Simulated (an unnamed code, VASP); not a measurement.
# Cross-check of Y2C between VASP and the unnamed code, part 2 of 2

One calculation is typed for both programs; each brings its own data sets. How far apart do they land? The cell is taken from a series of runs on this material, whose earlier steps may have relaxed, scaled, displaced or heated it; both programs get it as it stands.

VASP 6.6.1 and the unnamed code.

So far: Starting point; VASP: zone-centre phonons, LDA.

## (3) the unnamed code: zone-centre phonons, LDA

Level of this step: the unnamed code beside VASP: Kohn-Sham DFT, plane waves, LDA (unnamed code).

The unnamed code runs on its default PAW (the set named soft_2) files.

The same cell, functional (in two slightly different forms), mesh and smearing now go to the unnamed code, which takes its cutoff from its data sets.

input.yaml

```yaml
crystal:
  lattice:
    - [3.4633781697, 0.0, 0.0]
    - [-1.7316890848, 2.9993734778, 0.0]
    - [0.0, 0.0, 28.6]
  atoms:
    - { symbol: C, position: [0.0, 0.0, 0.3496503497] }
    - { symbol: "Y", position: [0.3333333333, 0.6666666667, 0.3963553726] }
    - { symbol: "Y", position: [0.6666666667, 0.3333333333, 0.3029453268] }
  periodic: [true, true, false]
kpoints:
  mp_grid: { grid: [12, 12, 1] }
hamiltonian:
  xc: lda
scf:
  occupations: { method: fermi_dirac, width: 0.1 }
output:
  eigenvalues: true
phonons:
  method: dfpt
```

The run is started by

```bash
$ dft run input.yaml --threads 2 --pin off --max-ram 5120MiB --backend cpu --events-out ev --progress --plain --runs-dir out
```

Numbers of over 12 decimals in the logs are rounded to 6 here.

Log:

```text
Warning: crystal.symmetry: narrowed to the stabiliser of the run's FFT grids — unitary ops 12 → 6. A phonons.method: dfpt run fills in the rows of the dynamical matrix that it does not solve by its symmetry operations, which is exact only for operations that map its FFT grids onto themselves: filled in by any other, the frequencies could depend on the order in which like atoms are typed, or, by more than the grids' own error, on where the crystal sits among the grids' points. Excluded: 6 operations. The run can therefore solve more perturbations, solve them on more k-points, or both, and cost more. [rest of the remark cut]
Engine: dft, aarch64-unknown-linux-gnu
Pseudopotentials: kind: paw
Pseudopotential: C, paw, valence charge 4, recommended cutoff 420 eV (normal), C.paw
Pseudopotential: Y, paw, valence charge 11, recommended cutoff 420 eV (normal), Y.paw
Functional definition: SPW92
  exchange = slater_x
  correlation = pw_c
Crystal: 3 atoms, lattice volume = 297.096 Å³
Basis set: ecut = 420 eV, 5777 PW (Γ), exchange–correlation on 48×48×384 points (8 copies of the dense FFT grid, shifted against one another)
Bands: 17, of which v1, the nominal top of the filled ones, is band 13 counted from 1 (12 counted from 0)
Symmetry: 12 space group operations
k-points: 43 of 144 (irreducible under 2 space group operations, time reversal used)
Non-local potential: C, projectors of the file, l = 0: 2, l = 1: 2, l = 2: 1
Non-local potential: Y, projectors of the file, l = 0: 3, l = 1: 2, l = 2: 2, l = 3: 1
PAW form: soft (Blöchl's): semilocal exchange-correlation on the pseudo side does not see the compensation charge
PAW frozen core: C, regenerated for the run's functional, and the local potential with it (the file was generated under x = pbe(κ = 0.804, μ = 0.219515), c = pbe(β = 0.066725))
PAW frozen core: Y, regenerated for the run's functional, and the local potential with it (the file was generated under x = pbe(κ = 0.804, μ = 0.219515), c = pbe(β = 0.066725))
PAW one-centre angular grid: C, 110 points (default); XC on 64 Gauss nodes
PAW one-centre angular grid: Y, 590 points (default); XC on 64 Gauss nodes
Initial density: superposition of atomic densities (neutral atoms: chi_scale 0, normalization atom), corrected by the library's trained network
Initial wavefunctions: pseudopotential atomic-orbital guess
Functional: x = slater, c = lda
SCF iter   1: F=—  HF=-7734.036820 eV  |F-HF|=—  |Δ(HF+E_count)|=         —  Δρ=4.45e-3  dr2=1.12e-1  ethr=1.77e-3  ⟨swp⟩=9.6  Hψ=5405  notcnv=0
preconditioner: auto → LDOS  [metal: Δε(μ)=0.000 eV  Ē_g=4.547 eV  σ=0.100 eV  W_gap=0.00  n_scr=16 (ndim 8)  ℏωp=6.8 eV  f_vac=0.706  D(μ)=2.97/eV (n_scr^D=12)  β→1.0]
SCF iter   2: F=—  HF=-7734.028488 eV  |F-HF|=—  |Δ(HF+E_count)|=   8.33e-3  Δρ=2.96e-3  dr2=3.80e-2  ethr=4.31e-4  ⟨swp⟩=3.2  Hψ=1724  notcnv=0
SCF iter   3: F=—  HF=-7734.021601 eV  |F-HF|=—  |Δ(HF+E_count)|=   6.89e-3  Δρ=4.11e-4  dr2=7.07e-4  ethr=1.46e-4  ⟨swp⟩=2.4  Hψ=1045  notcnv=0
SCF iter   4: F=—  HF=-7734.021846 eV  |F-HF|=—  |Δ(HF+E_count)|=   2.46e-4  Δρ=2.10e-4  dr2=2.10e-4  ethr=2.72e-6  ⟨swp⟩=3.3  Hψ=1700  notcnv=0
SCF iter   5: F=—  HF=-7734.021816 eV  |F-HF|=—  |Δ(HF+E_count)|=   3.03e-5  Δρ=4.65e-5  dr2=1.63e-5  ethr=8.06e-7  ⟨swp⟩=2.7  Hψ=1451  notcnv=0
SCF iter   6: F=—  HF=-7734.021819 eV  |F-HF|=—  |Δ(HF+E_count)|=   3.44e-6  Δρ=2.20e-5  dr2=2.73e-6  ethr=6.28e-8  ⟨swp⟩=3.1  Hψ=1492  notcnv=0
SCF iter   7: F=—  HF=-7734.021935 eV  |F-HF|=—  |Δ(HF+E_count)|=   1.16e-4  Δρ=5.83e-6  dr2=2.25e-7  ethr=1.05e-8  ⟨swp⟩=3.4  Hψ=1605  notcnv=0
SCF iter   8: F=—  HF=-7734.021935 eV  |F-HF|=—  |Δ(HF+E_count)|=   7.44e-8  Δρ=2.70e-6  dr2=5.01e-8  ethr=8.66e-10  ⟨swp⟩=3.2  Hψ=1584  notcnv=0
SCF iter   9: F=—  HF=-7734.021935 eV  |F-HF|=—  |Δ(HF+E_count)|=   8.05e-9  Δρ=3.90e-7  dr2=6.05e-10  ethr=1.93e-10  ⟨swp⟩=2.9  Hψ=1480  notcnv=0
SCF iter  10: F=—  HF=-7734.021935 eV  |F-HF|=—  |Δ(HF+E_count)|=   2.06e-9  Δρ=9.72e-8  dr2=3.32e-11  ethr=2.33e-12  ⟨swp⟩=3.6  Hψ=1807  notcnv=0
SCF iter  11: F=-7734.021935 eV  HF=-7734.021935 eV  |F-HF|=4.18e-11  |Δ(HF+E_count)|=  1.82e-10  Δρ=4.32e-8  dr2=8.79e-12  ethr=1.00e-12  ⟨swp⟩=11.2  Hψ=5288  notcnv=0
SCF 1 converged in 11 iterations: F = -7734.021935 eV  dr2 = 8.79e-12
  greatest PAW one-centre occupation: 0.993 electrons in one spin orbital (limit 2), on the Y atom at site 2 (counted from 0), in its partial waves of l = 0
DFPT response loops at Γ: preconditioner auto → none (partly filled bands, converged f_vac=0.703); β = 0.50; Broyden in place of MSR1
SCF converged after 11 iterations
Free energy (F): -7734.021935 eV
Harris-Foulkes:  -7734.021935 eV  (|F-HF|=4.18e-11)
Internal energy: -7733.923931 eV  (E = F + TS)
E sigma→0 (E₀):  -7733.972933 eV
Entropy (-TS):   -0.098005 eV (-32.668 meV/atom)
Fermi energy:    -3.977508 eV
--- Per-component energies (eV) ---
  E_band       = -567.316648
  E_kinetic    = 703.449903
  E_local      = -34224.955395  (includes V_loc(G=0)·N_el)
  E_nonlocal   = 136.603435
  E_hartree    = 16697.939709
  E_xc         = -392.362232
  E_vxc        = -458.046558  (∫ρ·V_xc dr)
  E_paw        = -5540.103991  (= ΣΔE_a)
  E_vpaw       = -120.247697  (= ΣTr[D̂ρ^β])
  E_aug_tail   = 0.000009  (compensation charges beyond the density's cutoff)
  E_ewald      = 14884.782629
  E_core_change = 0.722004  (= ΣΔE_core)
  E_smearing   = -0.098005  (= −TS)
  E_closure    = 0.000000  (closes the sum)
  Σ components = -7734.021935   (vs F -7734.021935, Δ=0.00e0)
--- Band table (eV; the first three rows and the last of 43) ---
  k-point 0: bands = [... 9 lower, -8.0935, -5.5548, -5.5548, -5.0211, -4.2932, -2.7599, -1.8849, -1.8849]
  k-point 1: bands = [... 9 lower, -7.9285, -5.9241, -5.5199, -4.7040, -4.2709, -2.6793, -2.2633, -1.7459]
  k-point 2: bands = [... 9 lower, -7.4964, -6.3833, -5.4449, -4.4103, -4.1425, -3.0331, -2.3784, -1.3678]
  k-point 42: bands = [... 9 lower, -6.6991, -6.1627, -5.7909, -3.7144, -3.6158, -3.0337, -2.4997, -0.8423]
--- Phonons (Γ-DFPT): 6 representative perturbations + reference, on 43 of 144 k-points (Σ response iterations 28) ---
  ASR residual: 9.148e-5 → 0.000e0 eV/Å²; symmetrization residual: 3.266e-6 eV/Å²
  The last average, over the group as it would stand without the narrowing to the FFT grids, took up to 3.073e-7 eV/Å² of the zone centre's force constants
  ASR residual per site (eV/Å²): 9.15e-5 4.93e-5 4.89e-5
  Γ frequencies (cm⁻¹): 0.00 0.00 0.00 138.45 138.45 212.56 312.82 426.91 426.91
  non-analytic LO–TO correction: not included (Born effective charges unavailable; polar crystals: no LO–TO splitting at Γ)
```

Wall time 85 s (2 threads of Arm Neoverse V1, shared host); peak memory 1 GiB.

In the SCF lines HF is the Harris–Foulkes energy and dr2 the Hartree energy of the density residual, in eV; the loop may stop once dr2 is under the threshold and the program's other checks hold. Hψ counts applications of the Hamiltonian.

## (4) Side by side

Known differences besides the potentials themselves: the unnamed code cuts the interaction across the vacuum, VASP repeats the sheet without a dipole correction; the cutoff is 420 eV in the unnamed code and 600 eV in VASP; VASP's log shows a relativistic correction to its local exchange, the unnamed code's none. Total energies have different zeros and are not compared.

Compared:

| quantity | unnamed code | VASP | difference |
| --- | --- | --- | --- |
| optical mode 1 to 2 (cm⁻¹) | 138.4 | 138.3 | +0.08 % |
| optical mode 3 (cm⁻¹) | 212.6 | 211.9 | +0.33 % |
| optical mode 4 (cm⁻¹) | 312.8 | 312.5 | +0.11 % |
| optical mode 5 to 6 (cm⁻¹) | 426.9 | 427.1 | -0.04 % |

Modes are paired by rising frequency, not by their patterns, so a pair may set unlike modes beside each other; they are those without the splitting of longitudinal modes. Where the cell holds vacuum, a pressure given here is an average over it and none of the material.

## (5) Summary of results

| Item | Value |
| --- | --- |
| r.m.s. difference of the optical zone-centre modes, each program's sorted by frequency (zone-centre phonons, LDA) | 0.34 cm⁻¹ |

In words: The r.m.s. difference of the optical zone-centre modes, each program's sorted by frequency is 0.34 cm⁻¹ (zone-centre phonons, LDA). How closely two codes agree says nothing of how well the functional describes the real material.

[Lines on the potential files, build, host, timing and source positions are cut from VASP's logs without a mark.]

[Logs are printed without paths, hosts, clocks, repeated set-up lines and the standing remarks that a program may print on its own settings, such as how far it seeks lower states.]

[Hosts, paths, dates, database ids (printed as entryN), source tags and the programs' standing remarks are cut or masked in the printed files.]

[VASP runs that did not converge can be left out without a line of their own.]
